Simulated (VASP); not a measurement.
These are PBE GGA, VASP's PBE PAW potentials (set 64) (plane waves; VASP) values and carry that method's errors.

VASP input:

**KPOINTS**
```
Automatic mesh
0
Gamma
7 7 7
0 0 0
```

POSCAR:
```
Be2C
1
    0.0000000000     2.1568490000     2.1568490000
    2.1568490000     0.0000000000     2.1568490000
    2.1568490000     2.1568490000     0.0000000000
Be C
2 1
Direct
  0.7477250000   0.7578580000   0.7538360000
  0.2476350000   0.2444180000   0.2488950000
  0.0046390000  -0.0022760000  -0.0027310000
```

INCAR:
```
ALGO = Normal
EDIFF = 1E-6
ENCUT = 400
GGA = PE
ISIF = 2
ISMEAR = -1
LASPH = .True.
LCHARG = .False.
LREAL = .False.
LWAVE = .False.
NELM = 100
PREC = Accurate
SIGMA = 0.01
SYSTEM = Be2C
```

POTCAR, in this order: Be C (PBE.64 set). Program: vasp_std.

What VASP printed:

### OUTCAR
```
 ion  position               nearest neighbor table
   1  0.748  0.758  0.754-   3 1.84   3 1.85   3 1.88   3 1.89   2 2.12   2 2.13   2 2.15   2 2.17
                             2 2.19   2 2.20
   2  0.248  0.244  0.249-   3 1.85   3 1.86   3 1.88   3 1.89   1 2.12   1 2.13   1 2.15   1 2.17
                             1 2.19   1 2.20
   3  0.005  0.998  0.997-   1 1.84   2 1.85   1 1.85   2 1.86   2 1.88   1 1.88   2 1.89   1 1.89
  LATTYP: Found a face centered cubic cell.
 ALAT       =     4.3136980000
 Subroutine PRICEL returns:
 Original cell was already a primitive cell.
 Subroutine GETGRP returns: Found  1 space group operations
The static configuration has the point symmetry C_1 .
The dynamic configuration has the point symmetry C_1 .
 Subroutine INISYM returns: Found  1 space group operations
 Subroutine IBZKPT returns following result:
 Found    172 irreducible k-points:

 Following reciprocal coordinates:
            Coordinates               Weight
  0.000000  0.000000  0.000000      1.000000
  0.142857  0.000000  0.000000      2.000000
  0.000000  0.142857  0.000000      2.000000
  0.000000  0.000000  0.142857      2.000000
  0.142857  0.142857  0.142857      2.000000
  0.285714  0.000000  0.000000      2.000000
...
```

**OSZICAR**
```
       N       E                     dE             d eps       ncg     rms          rms(c)
DAV:   1     0.435453652949E+00    0.43545E+00   -0.35275E+03  2776   0.742E+02
DAV:   2    -0.182612724228E+02   -0.18697E+02   -0.17642E+02  4216   0.109E+02
DAV:   3    -0.185520173607E+02   -0.29074E+00   -0.29074E+00  3400   0.148E+01
DAV:   4    -0.185531552133E+02   -0.11379E-02   -0.11379E-02  4520   0.939E-01
DAV:   5    -0.185531557946E+02   -0.58132E-06   -0.58108E-06  3384   0.135E-02    0.537E+00
DAV:   6    -0.175115391564E+02    0.10416E+01   -0.40423E+00  2856   0.113E+01    0.221E+00
DAV:   7    -0.174514911657E+02    0.60048E-01   -0.16593E-01  4360   0.327E+00    0.128E+00
DAV:   8    -0.174419787472E+02    0.95124E-02   -0.10439E-02  2792   0.148E+00    0.145E-01
DAV:   9    -0.174420196236E+02   -0.40876E-04   -0.84696E-05  4928   0.893E-02    0.111E-01
DAV:  10    -0.174420592551E+02   -0.39631E-04   -0.12840E-04  2936   0.982E-02    0.107E-02
DAV:  11    -0.174420569251E+02    0.23300E-05   -0.17535E-05  3328   0.258E-02    0.279E-03
DAV:  12    -0.174420572340E+02   -0.30890E-06   -0.90557E-07  2880   0.908E-03
   1 F= -.17442057E+02 E0= -.17442057E+02  d E =-.713174E-13
```

**OUTCAR**
```
------------------------ aborting loop because EDIFF is reached ----------------------------------------
  FORCE on cell =-STRESS in cart. coord.  units (eV):
  Direction    XX          YY          ZZ          XY          YZ          ZX
  --------------------------------------------------------------------------------------
  Total        0.1990148      0.1600595      0.1794781     -0.0522021     -0.0628445     -0.0241147
  in kB       15.8893684     12.7791760     14.3295629     -4.1678215     -5.0175114     -1.9253177
  external PRESSURE =      14.3327024 kB  Pullay stress =       0.0000000 kB
  volume of cell :       20.07
      direct lattice vectors                 reciprocal lattice vectors
     0.000000000  2.156849000  2.156849000    -0.231819659  0.231819659  0.231819659
     2.156849000  0.000000000  2.156849000     0.231819659 -0.231819659  0.231819659
     2.156849000  2.156849000  0.000000000     0.231819659  0.231819659 -0.231819659
  FREE ENERGIE OF THE ION-ELECTRON SYSTEM (eV)
  ---------------------------------------------------
  free  energy   TOTEN  =       -17.4420572340 eV

  energy  without entropy=      -17.4420572340  energy(sigma->0) =      -17.44205723
```
(Selected blocks of OUTCAR.)

OUTCAR:
```
 val. band max:        7.9644088519   @ k =   0.0000   0.0000   0.0000

 cond. band min:       9.2255900704   @ k =   0.4286   0.0000   0.4286


 Fermi energy:         8.2017085819

 k-point     1 :       0.0000    0.0000    0.0000
  band No.  band energies     occupation
      1      -7.2872      2.00000
      2       7.6675      2.00000
      3       7.8664      2.00000
      4       7.9644      2.00000
      5      11.9770      0.00000
      6      11.9840      0.00000
      7      12.0063      0.00000
      8      14.6955      0.00000

 k-point     2 :       0.1429    0.0000    0.0000
  band No.  band energies     occupation
      1      -6.9605      2.00000
      2       5.5170      2.00000
      3       7.1511      2.00000
      4       7.4070      2.00000
      5      12.7541      0.00000
      6      12.8058      0.00000
      7      13.2910      0.00000
      8      15.4484      0.00000

 k-point     3 :       0.0000    0.1429    0.0000
  band No.  band energies     occupation
      1      -6.9593      2.00000
      2       5.5876      2.00000
      3       7.1414      2.00000
      4       7.3409      2.00000
      5      12.6858      0.00000
      6      12.7541      0.00000
      7      13.3360      0.00000
      8      15.4419      0.00000

 k-point     4 :       0.0000    0.0000    0.1429
  band No.  band energies     occupation
      1      -6.9601      2.00000
      2       5.5431      2.00000
      3       7.1368      2.00000
      4       7.3932      2.00000
      5      12.7224      0.00000
      6      12.7931      0.00000
      7      13.3087      0.00000
      8      15.4459      0.00000

 k-point     5 :       0.1429    0.1429    0.1429
  band No.  band energies     occupation
      1      -6.9621      2.00000
      2       5.4240      2.00000
      3       7.2778      2.00000
      4       7.3802      2.00000
      5      12.8409      0.00000
      6      12.8544      0.00000
      7      13.2562      0.00000
...
```

At this cut-off the stress carries a Pulay error, which pulls relaxed volumes low.

The structure comes from a computed database's Be2C entry; how it stands against other phases isn't given here. The cell was not relaxed at this level, atoms are displaced from their ideal sites.
